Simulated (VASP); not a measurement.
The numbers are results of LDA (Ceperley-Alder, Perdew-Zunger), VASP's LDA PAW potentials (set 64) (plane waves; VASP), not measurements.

The input files of a VASP run:

### KPOINTS
```
Automatic mesh
0
Gamma
9 9 6
0 0 0
```

### INCAR
```
ALGO = Normal
EDIFF = 1E-6
EDIFFG = -0.02
ENCUT = 500
IBRION = 2
ISIF = 3
ISMEAR = 1
ISPIN = 2
LASPH = .TRUE.
LCHARG = .FALSE.
LMAXMIX = 4
LORBIT = 10
LREAL = .FALSE.
LWAVE = .FALSE.
MAGMOM = 2*2.1 2*-0.1
NELM = 100
NSW = 40
PREC = Accurate
PSTRESS = 50
SIGMA = 0.1
SYSTEM = MnSb
```

POSCAR:
```
MnSb
1
    1.9220943283    -3.3291651010    -0.0000000000
    1.9220943283     3.3291651010     0.0000000000
   -0.0000000000    -0.0000000000     5.2096813932
Mn Sb
2 2
Direct
  0.0000000000   0.0000000000   0.5000000000
  0.0000000000   0.0000000000   0.0000000000
  0.3333330000   0.6666670000   0.2500000000
  0.6666670000   0.3333330000   0.7500000000
```

POTCAR, in this order: Mn_pv Sb (LDA.64 set). Program: vasp_std.

The run wrote:

OUTCAR:
```
 ion  position               nearest neighbor table
   1  0.000  0.000  0.500-   3 2.57   4 2.57   4 2.57   3 2.57   4 2.57   3 2.57   2 2.60   2 2.60
  LATTYP: Found a hexagonal cell.
 ALAT       =     3.8441887150
 C/A-ratio  =     1.3552095850
 Subroutine PRICEL returns:
 Original cell was already a primitive cell.
 Subroutine GETGRP returns: Found 24 space group operations
The static configuration has the point symmetry D_3d.
 The point group associated with its full space group is D_6h.
The dynamic configuration has the point symmetry D_3d.
The overall configuration has the point symmetry D_3d.
 Subroutine INISYM returns: Found 24 space group operations
 Subroutine IBZKPT returns following result:
 Found     48 irreducible k-points:

 Following reciprocal coordinates:
            Coordinates               Weight
  0.000000  0.000000  0.000000      1.000000
  0.111111  0.000000  0.000000      6.000000
  0.222222  0.000000  0.000000      6.000000
  0.333333 -0.000000  0.000000      6.000000
  0.444444  0.000000  0.000000      6.000000
  0.111111  0.111111  0.000000      6.000000
  0.222222  0.111111  0.000000     12.000000
...
```

OSZICAR:
```
       N       E                     dE             d eps       ncg     rms          rms(c)
DAV:   1     0.329702764806E+03    0.32970E+03   -0.18799E+04  5072   0.154E+03
DAV:   2    -0.143718601225E+02   -0.34407E+03   -0.33501E+03  4832   0.427E+02
DAV:   3    -0.309411683842E+02   -0.16569E+02   -0.16130E+02  5920   0.105E+02
DAV:   4    -0.312520786964E+02   -0.31091E+00   -0.31057E+00  4952   0.146E+01
DAV:   5    -0.312599976347E+02   -0.79189E-02   -0.79188E-02  5680   0.252E+00    0.169E+01
DAV:   6    -0.320833185468E+02   -0.82332E+00   -0.30616E+01  5112   0.569E+01    0.154E+01
DAV:   7    -0.294980791911E+02    0.25852E+01   -0.13566E+01  4976   0.398E+01    0.620E+00
DAV:   8    -0.294349513092E+02    0.63128E-01   -0.67280E-01  4720   0.498E+00    0.195E+00
DAV:   9    -0.294119566533E+02    0.22995E-01   -0.91224E-02  5272   0.287E+00    0.708E-01
DAV:  10    -0.294120281442E+02   -0.71491E-04   -0.39420E-03  4824   0.560E-01    0.434E-01
DAV:  11    -0.294117992899E+02    0.22885E-03   -0.11475E-03  5296   0.265E-01    0.196E-01
DAV:  12    -0.294118697836E+02   -0.70494E-04   -0.18996E-04  5032   0.918E-02    0.114E-01
DAV:  13    -0.294119536467E+02   -0.83863E-04   -0.18519E-04  5232   0.106E-01    0.728E-02
DAV:  14    -0.294120599202E+02   -0.10627E-03   -0.37415E-04  5208   0.170E-01    0.641E-02
DAV:  15    -0.294120946001E+02   -0.34680E-04   -0.98600E-05  5328   0.759E-02    0.401E-02
DAV:  16    -0.294121114012E+02   -0.16801E-04   -0.43952E-05  5160   0.564E-02    0.199E-02
DAV:  17    -0.294121159081E+02   -0.45069E-05   -0.38897E-05  5232   0.511E-02    0.748E-03
DAV:  18    -0.294121163799E+02   -0.47184E-06   -0.49643E-06  4336   0.229E-02
   1 F= -.27331411E+02 E0= -.27329596E+02  d E =-.273314E+02  mag=     3.7518
```

**OUTCAR**
```
------------------------ aborting loop because EDIFF is reached ----------------------------------------
  FORCE on cell =-STRESS in cart. coord.  units (eV):
  Direction    XX          YY          ZZ          XY          YZ          ZX
  --------------------------------------------------------------------------------------
  Total        2.1242171      2.1242172      2.0437536      0.0000000      0.0000000     -0.0000000
  in kB       51.0455980     51.0456001     49.1120341      0.0000000      0.0000000     -0.0000000
  external PRESSURE =       0.4010774 kB  Pullay stress =      50.0000000 kB
  volume of cell :       66.67
      direct lattice vectors                 reciprocal lattice vectors
     1.922094328 -3.329165101  0.000000000     0.260132915 -0.150187805  0.000000000
     1.922094328  3.329165101  0.000000000     0.260132915  0.150187805  0.000000000
     0.000000000  0.000000000  5.209681393     0.000000000  0.000000000  0.191950318
 POSITION                                       TOTAL-FORCE (eV/Angst)
 -----------------------------------------------------------------------------------
      0.00000      0.00000      2.60484        -0.000000     -0.000000     -0.000000
      0.00000      0.00000      0.00000        -0.000000     -0.000000     -0.000000
      1.92209      1.10972      1.30242         0.000000      0.000000      0.000000
      1.92209     -1.10972      3.90726         0.000000      0.000000      0.000000
 -----------------------------------------------------------------------------------
    total drift:                                0.000000      0.000000      0.000000
  FREE ENERGIE OF THE ION-ELECTRON SYSTEM (eV)
  ---------------------------------------------------
  free  energy   TOTEN  =       -29.4121163799 eV

  energy  without entropy=      -29.4066712799  energy(sigma->0) =      -29.41030135
  enthalpy is  TOTEN    =       -27.3314108938 eV   P V=        2.0807054862

 total charge

# of ion       s       p       d       tot
------------------------------------------
    1        0.331   6.306   5.312  11.948
    2        0.331   6.306   5.312  11.948
    3        1.119   1.372   0.095   2.586
    4        1.119   1.372   0.095   2.586
--------------------------------------------------
tot          2.899  15.357  10.813  29.069

 magnetization (x)

# of ion       s       p       d       tot
------------------------------------------
    1        0.017   0.015   1.860   1.892
    2        0.017   0.015   1.860   1.892
    3       -0.010  -0.068   0.005  -0.073
    4       -0.010  -0.068   0.005  -0.073
--------------------------------------------------
tot          0.015  -0.107   3.731   3.639

 reached required accuracy - stopping structural energy minimisation
```
(Selected blocks of OUTCAR.)

The compound is MnSb in the NiAs type structure. It was relaxed first under an external pressure of 5 GPa.
